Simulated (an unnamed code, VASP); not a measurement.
# Cs2TaF6: VASP beside the unnamed code, part 2 of 2

Wanted: the spread between two codes on one cell, functional and k mesh. The cell is generated by rule, not measured, and may not be a known phase. The two relaxations start from unlike cells of this crystal (the structure described is the unnamed code's start), so only their ends are compared.

VASP 6.6.1 and the unnamed code.

So far: Set-up; VASP: relaxation of cell and atoms, PBE.

The structure was built from a prototype and need not be the compound's stable phase.

### 3. The unnamed code: relaxation of cell and atoms, PBE

Level of this step: the unnamed code beside VASP: Kohn-Sham DFT, plane waves, PBE (unnamed code).

The unnamed code runs on its default PAW (the set named soft_2) files.

Its own start cell and the same functional, mesh and smearing now go to the unnamed code, which takes its cutoff from its data sets.

Contents of input.yaml:

```yaml
crystal:
  lattice:
    - [0.0, 4.5782335655, 4.5782335655]
    - [4.5782335655, 0.0, 4.5782335655]
    - [4.5782335655, 4.5782335655, 0.0]
  atoms:
    - { symbol: Cs, position: [0.25, 0.25, 0.25] }
    - { symbol: Cs, position: [0.75, 0.75, 0.75] }
    - { symbol: Ta, position: [0.0, 0.0, 0.0] }
    - { symbol: F, position: [0.2271618486, 0.2271618486, 0.7728381514] }
    - { symbol: F, position: [0.7728381514, 0.7728381514, 0.2271618486] }
    - { symbol: F, position: [0.2271618486, 0.7728381514, 0.2271618486] }
    - { symbol: F, position: [0.7728381514, 0.2271618486, 0.7728381514] }
    - { symbol: F, position: [0.7728381514, 0.2271618486, 0.2271618486] }
    - { symbol: F, position: [0.2271618486, 0.7728381514, 0.7728381514] }
kpoints:
  mp_grid: { grid: [4, 4, 4] }
hamiltonian:
  xc: pbe
scf:
  occupations: { method: fermi_dirac, width: 0.02 }
relax:
  f_tol: 0.01
  max_steps: 80
  cell: {}
output:
  write_density: true
  write_potential: true
  elf: true
  volumetric_format: npy
```

Run with:

```console
$ dft run input.yaml --threads 4 --pin off --max-ram 14745MiB --backend cpu --events-out ev --progress --plain --runs-dir out
```

Numbers of over 12 decimals in the logs are rounded to 6 here.

The log of the run:

```text
Engine: dft, aarch64-unknown-linux-gnu
Pseudopotentials: kind: paw
Pseudopotential: Cs, paw, valence charge 9, recommended cutoff 420 eV (normal), Cs.paw
Pseudopotential: Ta, paw, valence charge 13, recommended cutoff 420 eV (normal), Ta.paw
Pseudopotential: F, paw, valence charge 7, recommended cutoff 420 eV (normal), F.paw
Functional definition: PBE
  parameter kappa = 0.804
  parameter beta = 0.066725
  exchange = pbe_x(kappa = kappa, mu = beta*pi^2/3)
  correlation = pbe_c(beta = beta)
Crystal: 9 atoms, lattice volume = 191.922 Å³
Basis set: ecut = 420 eV, 3719 PW (Γ), exchange–correlation on 90×90×90 points (8 copies of the dense FFT grid, shifted against one another)
Bands: 46, of which v1, the nominal top of the filled ones, is band 37 counted from 1 (36 counted from 0)
Symmetry: 48 space group operations
Space group: Fm-3m (ITA 225), of the structure as read, at distance tolerance 5.8e-5 Å
k-points: 8 of 64
Non-local potential: Cs, projectors of the file, l = 0: 3, l = 1: 2, l = 2: 2, l = 3: 2
Non-local potential: Ta, projectors of the file, l = 0: 3, l = 1: 2, l = 2: 2, l = 3: 1
Non-local potential: F, projectors of the file, l = 0: 2, l = 1: 2, l = 2: 1
PAW form: soft (Blöchl's): semilocal exchange-correlation on the pseudo side does not see the compensation charge
PAW one-centre angular grid: Cs, 194 points (default); XC on 64 Gauss nodes
PAW one-centre angular grid: Ta, 590 points (default); XC on 64 Gauss nodes
PAW one-centre angular grid: F, 110 points (default); XC on 64 Gauss nodes
Initial density: superposition of atomic densities (neutral atoms: chi_scale 0, normalization atom), corrected by the library's trained network
Initial wavefunctions: pseudopotential atomic-orbital guess
Functional: x = pbe(κ = 0.804, μ = 0.219515), c = pbe(β = 0.066725)
SCF iter   1: F=—  HF=-26133.497972 eV  |F-HF|=—  |Δ(HF+E_count)|=         —  Δρ=2.32e-3  dr2=1.09e-2  ethr=1.77e-3  ⟨swp⟩=6.5  Hψ=1614  notcnv=0
preconditioner: auto → LDOS  [metal: Δε(μ)=0.013 eV  Ē_g=10.084 eV  σ=0.020 eV  W_gap=0.16  n_scr=50 (ndim 8)  ℏωp=18.8 eV  f_vac=0.148  D(μ)=34.32/eV (n_scr^D=608)  β→1.0]
SCF iter   2: F=—  HF=-26133.498735 eV  |F-HF|=—  |Δ(HF+E_count)|=   7.64e-4  Δρ=1.48e-3  dr2=7.89e-3  ethr=1.49e-5  ⟨swp⟩=3.2  Hψ=793  notcnv=0  defer=14
SCF iter   3: F=—  HF=-26133.498576 eV  |F-HF|=—  |Δ(HF+E_count)|=   1.60e-4  Δρ=1.32e-3  dr2=6.62e-3  ethr=1.08e-5  ⟨swp⟩=2.0  Hψ=370  notcnv=0  defer=14
SCF iter   4: F=—  HF=-26133.498033 eV  |F-HF|=—  |Δ(HF+E_count)|=   5.43e-4  Δρ=1.26e-3  dr2=5.06e-3  ethr=9.07e-6  ⟨swp⟩=1.0  Hψ=354  notcnv=0  defer=14
SCF iter   5: F=—  HF=-26133.497027 eV  |F-HF|=—  |Δ(HF+E_count)|=   1.01e-3  Δρ=7.54e-4  dr2=1.28e-3  ethr=6.93e-6  ⟨swp⟩=2.0  Hψ=435  notcnv=0  defer=14
SCF iter   6: F=—  HF=-26133.496839 eV  |F-HF|=—  |Δ(HF+E_count)|=   1.89e-4  Δρ=1.50e-4  dr2=3.53e-5  ethr=1.75e-6  ⟨swp⟩=2.0  Hψ=526  notcnv=0  defer=14
SCF iter   7: F=—  HF=-26133.497034 eV  |F-HF|=—  |Δ(HF+E_count)|=   1.96e-4  Δρ=6.18e-5  dr2=5.33e-6  ethr=4.84e-8  ⟨swp⟩=2.0  Hψ=577  notcnv=0  defer=14
SCF iter   8: F=—  HF=-26133.497039 eV  |F-HF|=—  |Δ(HF+E_count)|=   4.31e-6  Δρ=7.23e-6  dr2=1.29e-7  ethr=7.30e-9  ⟨swp⟩=2.0  Hψ=575  notcnv=0  defer=14
SCF iter   9: F=-26133.497039 eV  HF=-26133.497039 eV  |F-HF|=3.85e-9  |Δ(HF+E_count)|=   1.38e-7  Δρ=2.48e-6  dr2=9.57e-9  ethr=1.37e-10  ⟨swp⟩=8.0  Hψ=2364  notcnv=0
SCF 1 converged in 9 iterations: F = -26133.497039 eV  dr2 = 9.57e-9
  greatest PAW one-centre occupation: 0.999 electrons in one spin orbital (limit 2), on the Ta atom at site 2 (counted from 0), in its partial waves of l = 0
relax step   1: F+E_penalty+E_count = -26133.49703878 eV  Δ(F+E_penalty+E_count) = +0.000e0 eV  max|allowed force component| = 1.601e0 eV/Å  Δτ_max = 0.0000 Å  P = -3.986 GPa  Ω = 191.922 Å³  (9 SCF iters, dr2 threshold 1.00e-7 eV, accepted)
[...]
relax step   9: F+E_penalty+E_count = -26133.97865552 eV  Δ(F+E_penalty+E_count) = +1.741e-3 eV  max|allowed force component| = 1.642e-4 eV/Å  Δτ_max = 0.0026 Å  P = +0.007 GPa  Ω = 207.699 Å³  energy of the carried Pulay correction = -1.925e-3 eV  (9 SCF iters, dr2 threshold 1.01e-8 eV, accepted)
[...]
relax step  10: F+E_penalty+E_count = -26133.98185635 eV  Δ(F+E_penalty+E_count) = -3.201e-3 eV  max|allowed force component| = 3.051e-4 eV/Å  Δτ_max = 0.0000 Å  P = +0.015 GPa  Ω = 207.699 Å³  stress off target by 1.47e-2 GPa  SCF on the basis re-selected at this cell (its energy is not comparable with the rows above)  (9 SCF iters)
basis re-selected at this cell: Δ(F+E_penalty+E_count) = -3.201e-3 eV, ΔP = +0.008 GPa vs the last step (what re-selecting the basis moved, of the pressure what is left beyond the Pulay correction that the steps carried, after the strain that the cell walked since its last selection, with what the two solves' SCF thresholds leave and, on support functions, any second-order correction that the steps lacked; it is no m [...]
SCF converged after 9 iterations
Free energy (F): -26133.981856 eV
Harris-Foulkes:  -26133.981856 eV  (|F-HF|=7.28e-12)
Internal energy: -26133.937148 eV  (E = F + TS)
E sigma→0 (E₀):  -26133.959502 eV
Entropy (-TS):   -0.044709 eV (-4.968 meV/atom)
Fermi energy:    7.107781 eV
--- Per-component energies (eV) ---
  E_band       = -673.285627
  E_kinetic    = 1887.033399
  E_local      = -6966.548451  (includes V_loc(G=0)·N_el)
  E_nonlocal   = 513.702934
  E_hartree    = 2755.734693
  E_xc         = -1045.636216
  E_vxc        = -1069.880683  (∫ρ·V_xc dr)
  E_paw        = -19732.036306  (= ΣΔE_a)
  E_vpaw       = -549.074601  (= ΣTr[D̂ρ^β])
  E_aug_tail   = 0.012383  (compensation charges beyond the density's cutoff)
  E_ewald      = -3546.199585
  E_smearing   = -0.044709  (= −TS)
  E_closure    = -0.000000  (closes the sum)
  Σ components = -26133.981856   (vs F -26133.981856, Δ=0.00e0)
--- Forces (eV/Å), atoms counted from 1 ---
  atom   1  Cs     0.00000000     0.00000000     0.00000000
  atom   2  Cs    -0.00000000    -0.00000000    -0.00000000
  atom   3  Ta     0.00000000    -0.00000000    -0.00000000
  atom   4  F      0.00000000     0.00000000     0.00030508
  atom   5  F     -0.00000000    -0.00000000    -0.00030508
  atom   6  F      0.00000000     0.00030508     0.00000000
  atom   7  F     -0.00000000    -0.00030508    -0.00000000
  atom   8  F      0.00030508     0.00000000     0.00000000
  atom   9  F     -0.00030508    -0.00000000    -0.00000000
  max |Σ_I F_I| component: 2.57e-18 eV/Å
--- Stress (GPa, compression-positive) ---
        0.014670       0.000000       0.000000
        0.000000       0.014670       0.000000
        0.000000       0.000000       0.014670
  P = ⅓ Tr σ = 0.0147 GPa (0.147 kbar)
--- Band table (eV; the first three rows and the last of 8) ---
  k-point 0: bands = [... 33 lower, 0.2247, 0.2247, 0.2247, 7.0959, 7.0959, 7.0959, 7.3959, 8.9726, ... 5 higher]
  k-point 1: bands = [... 33 lower, 0.2041, 0.2049, 0.2049, 7.1189, 7.1189, 7.1256, 7.9698, 9.3268, ... 5 higher]
  k-point 2: bands = [... 33 lower, 0.1801, 0.1801, 0.1816, 7.1387, 7.1387, 7.1583, 9.1030, 9.2075, ... 5 higher]
  k-point 7: bands = [... 33 lower, 0.1358, 0.1836, 0.1836, 7.1525, 7.1525, 7.2030, 9.2709, 9.5880, ... 5 higher]
--- Relaxed structure (7 steps of the walk, 7 accepted, 3 SCFs on fresh bases) ---
  F+E_penalty+E_count = -26133.98185635 eV   max|allowed force component| = 3.051e-4 eV/Å   (the final SCF, on the basis selected at the relaxed cell)
  cell:  # Å, volume = 207.6995 Å³
    - [0, 4.700404, 4.700404]
    - [4.700404, 0, 4.700404]
    - [4.700404, 4.700404, 0]
  atoms:
    - { symbol: Cs, position: [0.250000, 0.250000, 0.250000] }
    - { symbol: Cs, position: [0.75, 0.75, 0.75] }
    - { symbol: Ta, position: [4.683708099820448e-19, 6.367737978407576e-19, -4.683708099820445e-19] }
    - { symbol: F, position: [0.212661, 0.212661, 0.787339] }
    - { symbol: F, position: [0.787339, 0.787339, 0.212661] }
    - { symbol: F, position: [0.212661, 0.787339, 0.212661] }
    - { symbol: F, position: [0.787339, 0.212661, 0.787339] }
    - { symbol: F, position: [0.787339, 0.212661, 0.212661] }
    - { symbol: F, position: [0.212661, 0.787339, 0.787339] }
```

Wall time 12 s (4 threads of Arm Neoverse V2, shared host); peak memory 0.63 GiB.

In the SCF lines HF is the Harris–Foulkes energy and dr2 the Hartree energy of the density residual, in eV; the loop may stop once dr2 is under the threshold and the program's other checks hold. Hψ counts applications of the Hamiltonian.

### 4. Side by side

Known differences besides the potentials themselves: the data sets hold 73 valence electrons in the unnamed code (on its default PAW (the set named soft_2) files) and 71 in VASP; the cutoff is 420 eV in the unnamed code and 600 eV in VASP; the unnamed code adds a Pulay correction to the stress that steers its cell, VASP none. Total energies have different zeros and are not compared.

The two programs side by side:

| quantity | unnamed code | VASP | difference |
| --- | --- | --- | --- |
| volume (Å³) | 207.70 | 204.90 | +1.36 % |
| edge a after relaxation, in the typed setting (Å) | 6.647 | 6.617 | +0.45 % |

### 5. What the set-up changes

Further runs change the set-up of one program: the unnamed code's method, potentials or start, or VASP's data sets, cutoff or form of LDA. The table gives the unnamed code less VASP for each quantity, since a change that brings one quantity closer may part another.

| run | volume (%) | edge a after relaxation, in the typed setting (%) |
| --- | --- | --- |
| as above | 1.4 | 0.45 |
| VASP with the data sets Cs_sv, Ta_sv_GW and F | 1.6 | 0.52 |

### 6. Outcome

* difference in volume (relaxation of cell and atoms, PBE): 1.4 %

The difference in volume is 1.4 % (relaxation of cell and atoms, PBE), beyond the 1.2 % picked in this series as the mark of a large difference, as far as the stopping tolerances let one tell. The data sets hold unlike numbers of valence electrons (73 in the unnamed code and 71 in VASP), so part of the differences may come from the potentials. For relaxation of cell and atoms, PBE, no further run moves any of the tabulated differences by more than a quarter of its size. Such differences can come from data sets, numerical settings and the points named under the comparisons, not from the functional's error against experiment.

[Lines on the potential files, build, host, timing and source positions are cut from VASP's logs without a mark.]

[Logs are printed without paths, hosts, clocks, repeated set-up lines and the standing remarks that a program may print on its own settings, such as how far it seeks lower states.]

[Hosts, paths, dates, database ids (printed as entryN), source tags and the programs' standing remarks are cut or masked in the printed files.]

[VASP runs that did not converge can be left out without a line of their own.]
